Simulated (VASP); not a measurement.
Level of theory: r2SCAN meta-GGA, VASP's PBE PAW potentials (set 64) (plane waves; VASP).

A VASP calculation is set up with these files.

**INCAR**
```
SYSTEM = KF
PREC = Accurate
ENCUT = 600
EDIFF = 1E-7
NELM = 100
ALGO = Normal
LREAL = .FALSE.
LASPH = .TRUE.
ISMEAR = 0
SIGMA = 0.05
METAGGA = R2SCAN
LMIXTAU = .TRUE.
LWAVE = .FALSE.
LCHARG = .FALSE.
ISIF = 2
```

POSCAR:
```
KF
3.7603220
  0.0000000000   0.7071067316   0.7071067316
  0.7071067316   0.0000000000   0.7071067316
  0.7071067316   0.7071067316   0.0000000000
K F
1 1
Cart
  0.0000000000   0.0000000000   0.0199451005
  0.7071067316   0.7071067316   0.7071067316
```

**KPOINTS**
```
Automatic mesh
0
Gamma
8 8 8
0 0 0
```

POTCAR, in this order: K_sv F (PBE.64 set). Program: vasp_std.

Output

OSZICAR:
```
       N       E                     dE             d eps       ncg     rms          rms(c)
DAV:   1     0.115853929648E+03    0.11585E+03   -0.92419E+03  1416   0.146E+03
DAV:   2    -0.146899380305E+02   -0.13054E+03   -0.11775E+03  1728   0.358E+02
DAV:   3    -0.206298664678E+02   -0.59399E+01   -0.59052E+01  1816   0.731E+01
DAV:   4    -0.208805024015E+02   -0.25064E+00   -0.25030E+00  2296   0.126E+01
DAV:   5    -0.208820041347E+02   -0.15017E-02   -0.15017E-02  1792   0.120E+00    0.594E+00
DAV:   6    -0.152857835202E+02    0.55962E+01   -0.28064E+00  2004   0.197E+01    0.234E+00
DAV:   7    -0.149240604829E+02    0.36172E+00   -0.82843E-01  2184   0.116E+01    0.182E+00
DAV:   8    -0.160205380434E+02   -0.10965E+01   -0.56792E-01  2040   0.968E+00    0.929E-01
DAV:   9    -0.145653102421E+02    0.14552E+01   -0.35000E-01  1436   0.671E+00    0.740E-01
DAV:  10    -0.149760535510E+02   -0.41074E+00   -0.27153E-01  1460   0.598E+00    0.204E-01
DAV:  11    -0.150495348402E+02   -0.73481E-01   -0.10200E-02  2152   0.131E+00    0.268E-01
DAV:  12    -0.150297705685E+02    0.19764E-01   -0.44122E-04  1832   0.302E-01    0.270E-01
DAV:  13    -0.149697724557E+02    0.59998E-01   -0.31854E-02  1440   0.283E+00    0.236E-01
DAV:  14    -0.149695708950E+02    0.20156E-03   -0.48942E-04  1848   0.301E-01    0.205E-01
DAV:  15    -0.149697760416E+02   -0.20515E-03   -0.36111E-04  1480   0.298E-01    0.196E-01
DAV:  16    -0.149704945024E+02   -0.71846E-03   -0.19652E-03  1484   0.551E-01    0.104E-01
DAV:  17    -0.149706107871E+02   -0.11628E-03   -0.88530E-05  1872   0.123E-01    0.865E-02
DAV:  18    -0.149705727946E+02    0.37993E-04   -0.91128E-05  1608   0.103E-01    0.526E-02
DAV:  19    -0.149706123064E+02   -0.39512E-04   -0.33726E-05  1488   0.810E-02    0.287E-02
DAV:  20    -0.149706156063E+02   -0.32999E-05   -0.43688E-06  1804   0.275E-02    0.158E-02
DAV:  21    -0.149706210402E+02   -0.54339E-05   -0.24117E-06  1572   0.182E-02    0.684E-03
DAV:  22    -0.149706237598E+02   -0.27196E-05   -0.23645E-06  1564   0.148E-02    0.155E-03
DAV:  23    -0.149706241579E+02   -0.39808E-06   -0.40522E-07  1488   0.888E-03    0.166E-03
DAV:  24    -0.149706240084E+02    0.14948E-06   -0.13714E-07  1180   0.440E-03    0.687E-04
DAV:  25    -0.149706240027E+02    0.57121E-08   -0.22933E-08  1088   0.223E-03
   1 F= -.14970624E+02 E0= -.14970624E+02  d E =-.823164E-17
```

**OUTCAR**
```
------------------------ aborting loop because EDIFF is reached ----------------------------------------
  FORCE on cell =-STRESS in cart. coord.  units (eV):
  Direction    XX          YY          ZZ          XY          YZ          ZX
  --------------------------------------------------------------------------------------
  Total       -0.0138872     -0.0138872      0.0657202      0.0000000     -0.0000000      0.0000000
  in kB       -0.5917855     -0.5917855      2.8005889      0.0000000     -0.0000000      0.0000000
  external PRESSURE =       0.5390060 kB  Pullay stress =       0.0000000 kB
  volume of cell :       37.60
      direct lattice vectors                 reciprocal lattice vectors
     0.000000000  2.658948999  2.658948999    -0.188044224  0.188044224  0.188044224
     2.658948999  0.000000000  2.658948999     0.188044224 -0.188044224  0.188044224
     2.658948999  2.658948999  0.000000000     0.188044224  0.188044224 -0.188044224
 POSITION                                       TOTAL-FORCE (eV/Angst)
 -----------------------------------------------------------------------------------
      2.65895      2.65895      0.07500         0.000000      0.000000     -0.140267
      2.65895      2.65895      2.65895         0.000000      0.000000      0.140267
 -----------------------------------------------------------------------------------
    total drift:                                0.000000      0.000000      0.001622
  FREE ENERGIE OF THE ION-ELECTRON SYSTEM (eV)
  ---------------------------------------------------
  free  energy   TOTEN  =       -14.9706240027 eV

  energy  without entropy=      -14.9706240027  energy(sigma->0) =      -14.97062400
```
(Selected blocks of OUTCAR.)

The compound is KF in the rock salt structure. This cell was strained or had an atom moved on purpose.
